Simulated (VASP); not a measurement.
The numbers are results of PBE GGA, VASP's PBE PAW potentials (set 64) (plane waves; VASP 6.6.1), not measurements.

Input for VASP

### INCAR
```
SYSTEM = CaO
PREC = Accurate
ENCUT = 520
EDIFF = 1E-6
NELM = 100
ALGO = Normal
LREAL = .FALSE.
LASPH = .TRUE.
ISMEAR = 0
SIGMA = 0.05
GGA = PE
LWAVE = .FALSE.
LCHARG = .FALSE.
ISIF = 2
```

**POSCAR**
```
CaO
1
    0.0000000000     2.3493710000     2.4338730000
    2.4467350000     0.0000000000     2.4338730000
    2.4467350000     2.3493710000     0.0000000000
Ca O
1 1
Direct
  0.0000000000   0.0000000000   0.0000000000
  0.4861110000   0.5138890000   0.5138890000
```

### KPOINTS
```
Automatic mesh
0
Gamma
9 9 9
0 0 0
```

POTCAR, in this order: Ca_sv O (PBE.64 set). Program: vasp_std.

Output

OSZICAR:
```
       N       E                     dE             d eps       ncg     rms          rms(c)
DAV:   1     0.132759881404E+03    0.13276E+03   -0.86879E+03  3000   0.136E+03
DAV:   2    -0.744364139171E+01   -0.14020E+03   -0.13263E+03  3436   0.338E+02
DAV:   3    -0.142617462943E+02   -0.68181E+01   -0.67617E+01  3812   0.770E+01
DAV:   4    -0.145070898576E+02   -0.24534E+00   -0.24512E+00  4396   0.132E+01
DAV:   5    -0.145106172917E+02   -0.35274E-02   -0.35272E-02  3776   0.158E+00    0.859E+00
DAV:   6    -0.128290506861E+02    0.16816E+01   -0.88137E+00  3520   0.277E+01    0.366E+00
DAV:   7    -0.127859322900E+02    0.43118E-01   -0.72757E-01  4300   0.838E+00    0.175E+00
DAV:   8    -0.127865150486E+02   -0.58276E-03   -0.81302E-02  3248   0.328E+00    0.435E-01
DAV:   9    -0.127844618088E+02    0.20532E-02   -0.24853E-02  3872   0.131E+00    0.134E-01
DAV:  10    -0.127848991348E+02   -0.43733E-03   -0.21562E-03  3244   0.469E-01    0.259E-02
DAV:  11    -0.127849624555E+02   -0.63321E-04   -0.37589E-04  4336   0.159E-01    0.313E-02
DAV:  12    -0.127849466291E+02    0.15826E-04   -0.63798E-05  3596   0.864E-02    0.460E-03
DAV:  13    -0.127849465597E+02    0.69440E-07   -0.42725E-06  3936   0.205E-02
   1 F= -.12784947E+02 E0= -.12784947E+02  d E =-.210575E-12
```

File OUTCAR:
```
------------------------ aborting loop because EDIFF is reached ----------------------------------------
  FORCE on cell =-STRESS in cart. coord.  units (eV):
  Direction    XX          YY          ZZ          XY          YZ          ZX
  --------------------------------------------------------------------------------------
  Total       -0.0380504      1.0273551     -0.0179009      0.0000000      0.0000000      0.0000000
  in kB       -2.1787308     58.8253761     -1.0249876      0.0000000      0.0000000      0.0000000
  external PRESSURE =      18.5405526 kB  Pullay stress =       0.0000000 kB
  volume of cell :       27.98
      direct lattice vectors                 reciprocal lattice vectors
     0.000000000  2.349371000  2.433873000    -0.204353966  0.212822922  0.205433891
     2.446735000  0.000000000  2.433873000     0.204353966 -0.212822922  0.205433891
     2.446735000  2.349371000  0.000000000     0.204353966  0.212822922 -0.205433891
  FREE ENERGIE OF THE ION-ELECTRON SYSTEM (eV)
  ---------------------------------------------------
  free  energy   TOTEN  =       -12.7849465597 eV

  energy  without entropy=      -12.7849465597  energy(sigma->0) =      -12.78494656
```
(Selected blocks of OUTCAR.)

The compound is CaO in the rock salt structure. The cell was not relaxed at this level, atoms are displaced from their ideal sites.
